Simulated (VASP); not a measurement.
# B2Mo2Ru (P1) in VASP: single point with PBE

Aim: the single point of B2Mo2Ru with PBE.

Everything below comes from runs of VASP 6.6.1. Logs are shortened: lines on timing, memory, paths and dates and some standing lists are left out, and cuts for length are marked.

### Step 1. The cell of the first run

The typed cell holds 5 atoms: a = 3.306 Å, b = 4.661 Å, c = 4.747 Å, α = 74.46°, β = 110.22°, γ = 69.30°.

### Step 2. Single point, PBE

INCAR reads:

```
SYSTEM = B2Mo2Ru
PREC = Accurate
ENCUT = 420
EDIFF = 1E-6
ISMEAR = -5
SIGMA = 0.1
LREAL = .False.
LASPH = .True.
NELM = 120
ALGO = Normal
ISIF = 2
LWAVE = .False.
LCHARG = .False.
GGA = PE
NBANDS = 32
GGA_COMPAT = .False.
```

KPOINTS reads:

```
Automatic mesh
0
Gamma
  5 4 4
  0 0 0
```

POSCAR reads:

```
B2Mo2Ru
1.0
    0.0015320000      0.0062500000      3.3057470000
    3.7175530000     -2.2756960000      1.6501050000
    3.7727110000      2.3637820000     -1.6466990000
Ru Mo B
1 2 2
Direct
    0.9714490496      0.0402850929      0.9974879529
    0.4486821039      0.7273540162      0.6879794169
    0.5448705661      0.3028117316      0.3014080848
    0.7994922679      0.7045665907      0.2929849477
    0.1434436353      0.3503953534      0.6573845564
```

Potentials or basis: VASP PAW PBE potentials, release 64 (Ru_pv, Mo_sv, B).

Launch:

```sh
$ cat potpaw_PBE.64/Ru_pv/POTCAR potpaw_PBE.64/Mo_sv/POTCAR potpaw_PBE.64/B/POTCAR > POTCAR
$ mpirun -np 1 vasp_std > vasp.out
```

OUTCAR:

```text
SYSTEM = B2Mo2Ru
   PREC = Accurate
   ENCUT = 420
   EDIFF = 1E-6
   ISMEAR = -5
   LREAL = .False.
   LASPH = .True.
   NELM = 120
   ISIF = 2
   GGA = PE

 ion  position               nearest neighbor table
   1  0.971  0.040  0.997-   4 2.18   5 2.23   4 2.25   5 2.26   3 2.59   2 2.69   2 2.76   3 2.79
                             3 2.80   2 2.81   3 2.89   2 2.91
   2  0.449  0.727  0.688-   5 2.33   4 2.37   5 2.43   4 2.53   4 2.66   5 2.66   1 2.69   3 2.72
                             1 2.76   1 2.81   3 2.88   1 2.91   3 3.00   3 3.05   3 3.17
   3  0.545  0.303  0.301-   5 2.24   4 2.31   5 2.49   4 2.49   1 2.59   4 2.63   2 2.72   5 2.79
                             1 2.79   1 2.80   2 2.88   1 2.89   2 3.00   2 3.05   2 3.17
   4  0.799  0.705  0.293-   5 1.67   1 2.18   1 2.25   3 2.31   2 2.37   3 2.49   2 2.53   3 2.63
                             2 2.66
   5  0.143  0.350  0.657-   4 1.67   1 2.23   3 2.24   1 2.26   2 2.33   2 2.43   3 2.49   2 2.66
                             3 2.79

  LATTYP: Found a triclinic cell.
 ALAT       =     6.5986701259
 B/A-ratio  =     0.5009726506
 C/A-ratio  =     1.1351958140
 COS(alpha) =     0.0009403262
 COS(beta)  =     0.5598694583
 COS(gamma) =     0.7506475328

  Lattice vectors:

 A1 = (  -3.7190850000,   2.2694460000,  -4.9558520000)
 A2 = (  -0.0015320000,  -0.0062500000,  -3.3057470000)
 A3 = (  -7.4902640000,  -0.0880860000,  -0.0034060000)

Analysis of symmetry for initial positions (statically):
=====================================================================
 Subroutine PRICEL returns:
 Original cell was already a primitive cell.

 Routine SETGRP: Setting up the symmetry group for a
 triclinic supercell.

 Subroutine GETGRP returns: Found  1 space group operations
 (whereof  1 operations were pure point group operations)
 out of a pool of  2 trial point group operations.

The static configuration has the point symmetry C_1 .

Analysis of symmetry for dynamics (positions and initial velocities):
=====================================================================
 Subroutine PRICEL returns:
 Original cell was already a primitive cell.

 Routine SETGRP: Setting up the symmetry group for a
 triclinic supercell.

 Subroutine GETGRP returns: Found  1 space group operations
 (whereof  1 operations were pure point group operations)
 out of a pool of  2 trial point group operations.

The dynamic configuration has the point symmetry C_1 .

 Subroutine INISYM returns: Found  1 space group operations
 (whereof  1 operations are pure point group operations),
 and found     1 'primitive' translations

----------------------------------------------------------------------------------------

                                     Primitive cell

  volume of cell :      57.5078

  direct lattice vectors                    reciprocal lattice vectors
     0.001532000  0.006250000  3.305747000    -0.002662287  0.214702465  0.302098796
     3.717553000 -2.275696000  1.650105000     0.136057390 -0.216912440  0.000347051
     3.772711000  2.363782000 -1.646699000     0.130994270  0.213653940 -0.000464652

  length of vectors
     3.305753263  4.660669384  4.746833811     0.370631783  0.256052222  0.250614685

  position of ions in fractional coordinates (direct lattice)
     0.971449050  0.040285093  0.997487953
     0.448682104  0.727354016  0.687979417
     0.544870566  0.302811732  0.301408085
     0.799492268  0.704566591  0.292984948
     0.143443635  0.350395353  0.657384556

  ion indices of the primitive-cell ions
   primitive index   ion index
                 1           1
                 2           2
                 3           3
                 4           4
                 5           5

----------------------------------------------------------------------------------------

 KPOINTS: Automatic mesh

Automatic generation of k-mesh.
 Grid dimensions read from file:
 generate k-points for:    5    4    4

 Generating k-lattice:

  Cartesian coordinates                     Fractional coordinates (reciprocal lattice)
    -0.000532457  0.042940493  0.060419759     0.200000000 -0.000000000  0.000000000
     0.034014347 -0.054228110  0.000086763     0.000000000  0.250000000  0.000000000
     0.032748567  0.053413485 -0.000116163     0.000000000  0.000000000  0.250000000

  Length of vectors
     0.074126357  0.064013056  0.062653671

  Shift w.r.t. Gamma in fractional coordinates (k-lattice)
     0.000000000  0.000000000  0.000000000

 TETIRR: Found    240 inequivalent tetrahedra from      480

 Subroutine IBZKPT returns following result:
 ===========================================

 Found     42 irreducible k-points:

 Following reciprocal coordinates:
            Coordinates               Weight
  0.000000  0.000000  0.000000      1.000000
  0.200000  0.000000 -0.000000      2.000000
  0.400000  0.000000 -0.000000      2.000000
  0.000000  0.250000 -0.000000      2.000000
  0.200000  0.250000 -0.000000      2.000000
  0.400000  0.250000 -0.000000      2.000000
[... 16 lines left out ...]
  0.200000  0.500000  0.250000      2.000000
  0.400000  0.500000  0.250000      2.000000
 [... further k-points ...]
   k-points           NKPTS =     42   k-points in BZ     NKDIM =     42   number of bands    NBANDS=     32
   number of dos      NEDOS =    301   number of ions     NIONS =      5
   total plane-waves  NPLWV =  24576
   dimension x,y,z NGX =    24 NGY =   32 NGZ =   32
   dimension x,y,z NGXF=    48 NGYF=   64 NGZF=   64
   ions per type =               1   2   2
   NGX,Y,Z   is equivalent  to a cutoff of  12.07, 11.41, 11.21 a.u.
   NGXF,Y,Z  is equivalent  to a cutoff of  24.14, 22.83, 22.41 a.u.
 SYSTEM =  B2Mo2Ru
   PREC   = accura    normal or accurate (medium, high low for compatibility)
   ISTART =      0    job   : 0-new  1-cont  2-samecut
   ICHARG =      2    charge: 1-file 2-atom 10-const
   ISPIN  =      1    spin polarized calculation?
   LNONCOLLINEAR =      F non collinear calculations
   LSORBIT =      F    spin-orbit coupling
   LASPH  =      T    aspherical Exc in radial PAW
   ENCUT  =  420.0 eV  30.87 Ry    5.56 a.u.   5.52  7.79  7.93*2*pi/ulx,y,z
   NELM   =    120;   NELMIN=  2; NELMDL= -5     # of ELM steps
   EDIFF  = 0.1E-05   stopping-criterion for ELM
   LREAL  =      F    real-space projection
   EDIFFG = 0.1E-04   stopping-criterion for IOM
   NSW    =      0    number of steps for IOM
   IBRION =     -1    ionic relax: 0-MD 1-quasi-New 2-CG
   NFREE  =      0    steps in history (QN), initial steepest desc. (CG)
   ISIF   =      2    stress and relaxation
   ISYM   =      2    0-nonsym 1-usesym 2-fastsym
   POTIM  = 0.5000    time-step for ionic-motion
   TEBEG  =    0.0;   TEEND  =   0.0 temperature during run
   PSTRESS=    0.0 pullay stress
   NELECT =      48.0000    total number of electrons
   NUPDOWN=      -1.0000    fix difference up-down
   EMIN   =  10.00;   EMAX   =-10.00  energy-range for DOS
   EFERMI =   0.00;   METHOD = LEGACY
   ISMEAR =    -5;   SIGMA  =   0.10  broadening in eV -4-tet -1-fermi 0-gaus
   EFERMI_NEDOS =   21; number of points for ismear=-14 and -15
   IALGO  =     38    algorithm
   IMIX   =      4    mixing-type and parameters
     AMIX     =   0.40;   BMIX     =  1.00
     AMIX_MAG =   1.60;   BMIX_MAG =  1.00
  volume/ion in A,a.u.               =      11.50        77.62
  Fermi-wavevector in a.u.,A,eV,Ry     =   1.541392  2.912808 32.325931  2.375889
  Thomas-Fermi vector in A             =   2.647344
   LORBIT       =      0    0 simple, 1 ext, 2 COOP (PROOUT), +10 PAW based schemes
   GGA     = PE    functional components
   LHFCALC =     F    Hartree Fock is set to
   AEXX    =    0.0000 exact exchange contribution
   IVDW    =     0    specifies the selected vdW correction
   LEPSILON=     F    determine dielectric tensor
   LRPA    =     F    only Hartree local field effects (RPA)
 non-spin polarized calculation
 Fermi weights with tetrahedron method with Bloechl corrections
  energy-cutoff  :      420.00
  volume of cell :       57.51
 maximum number of plane-waves:      1146
 NGX is ok and might be reduce to    24
   NGX = 11   NGY = 15   NGZ = 15

 number of electron      48.0000003 magnetization

 Free energy of the ion-electron system (eV)
  ---------------------------------------------------
  ext. energy  EPLUGINS =         0.00000000
  ---------------------------------------------------
  free energy    TOTEN  =       -45.73485689 eV

  energy without entropy =      -45.73485689  energy(sigma->0) =      -45.73485689

 E-fermi :  11.6701     XC(G=0): -13.3746

 val. band max:       11.7052683600   @ k =  -0.0000  -0.2500   0.2500
 cond. band min:      11.4758093955   @ k =  -0.4000  -0.2500   0.2500
 fundamental gap:     -0.2294589645
 Fermi energy:        11.6700537094

 k-point     1 :       0.0000    0.0000    0.0000
  band No.  band energies     occupation
      1     -49.6346      2.00000
      2     -49.5033      2.00000
      3     -31.2203      2.00000
      4     -31.1133      2.00000
      5     -31.0292      2.00000
      6     -23.9460      2.00000
[... 24 lines left out ...]
     31      15.7064      0.00000
     32      16.8382      0.00000

 k-point     2 :       0.2000    0.0000   -0.0000
  band No.  band energies     occupation
      1     -49.6139      2.00000
      2     -49.5167      2.00000
      3     -31.2181      2.00000
      4     -31.1214      2.00000
      5     -31.0444      2.00000
      6     -23.8933      2.00000
[... 24 lines left out ...]
     31      16.3435      0.00000
     32      16.6594      0.00000
[... 733 lines left out ...]
     31      15.1449      0.00000
     32      17.9324      0.00000

 k-point    24 :       0.4000    0.5000    0.2500
  band No.  band energies     occupation
      1     -49.5943      2.00000
      2     -49.5243      2.00000
      3     -31.2144      2.00000
      4     -31.1494      2.00000
      5     -31.0550      2.00000
      6     -23.9075      2.00000
[... 24 lines left out ...]
     31      15.9369      0.00000
     32      17.4693      0.00000

 [... further k-points ...]

------------------------ aborting loop because EDIFF is reached ----------------------------------------

  FORCE on cell =-STRESS in cart. coord.  units (eV):
  Direction    XX          YY          ZZ          XY          YZ          ZX
  --------------------------------------------------------------------------------------
  -------------------------------------------------------------------------------------
  Total       -1.9063357      2.6291203     -3.3233592     -0.5838210     -0.1154091     -0.1877287
  in kB      -53.1108716     73.2477862    -92.5894138    -16.2653633     -3.2153204     -5.2301566
  external PRESSURE =     -24.1508331 kB  Pullay stress =       0.0000000 kB

 VOLUME and BASIS-vectors are now :
 -----------------------------------------------------------------------------
  energy-cutoff  :      420.00
  volume of cell :       57.51
      direct lattice vectors                 reciprocal lattice vectors
     0.001532000  0.006250000  3.305747000    -0.002662287  0.214702465  0.302098796
     3.717553000 -2.275696000  1.650105000     0.136057390 -0.216912440  0.000347051
     3.772711000  2.363782000 -1.646699000     0.130994270  0.213653940 -0.000464652

 POSITION                                       TOTAL-FORCE (eV/Angst)
 -----------------------------------------------------------------------------------
      3.91448      2.27224      1.63528        -1.311421      0.216283      0.294066
      5.30021     -0.02620      1.55054         0.103305     -0.064665      1.155466
      2.26368      0.02676      1.80455         0.602991     -0.632255     -1.676486
      3.72584     -0.90583      3.32307         0.329893     -1.043594     -0.227708
      3.78296      0.75742     -0.03014         0.275232      1.524231      0.454662
 -----------------------------------------------------------------------------------
    total drift:                                0.000043     -0.000231     -0.000112

  FREE ENERGIE OF THE ION-ELECTRON SYSTEM (eV)
  ---------------------------------------------------
  free  energy   TOTEN  =       -45.7348568905 eV

  energy  without entropy=      -45.7348568905  energy(sigma->0) =      -45.73485689
```

Run time: 54 s. Hardware: 1 thread of Intel Xeon (Emerald Rapids), shared host; peak memory 0.2 GiB.

What came out:

```yaml
Free_energy: -45.7349 eV
Pressure: -2.4 GPa
Largest_force: 1.890 eV/Å
Band_gap_on_the_k_mesh: zero (bands 24 and 25 overlap by 0.40 eV)
```

Forces in eV/Å, atoms in the order of the input:
```
Ru  -1.311  0.216  0.294
Mo   0.103 -0.065  1.155
Mo   0.603 -0.632 -1.676
B    0.330 -1.044 -0.228
B    0.275  1.524  0.455
```

Stress tensor (GPa, compression positive):
```
-5.31 -1.63 -0.52
-1.63  7.32 -0.32
-0.52 -0.32 -9.26
```

Caveat: the k points lie up to 0.44 Å⁻¹ apart; forces of over 1 eV/Å act on the atoms, so gaps and moduli don't describe the material at rest; tetrahedron occupations give inexact forces and stress in metals.
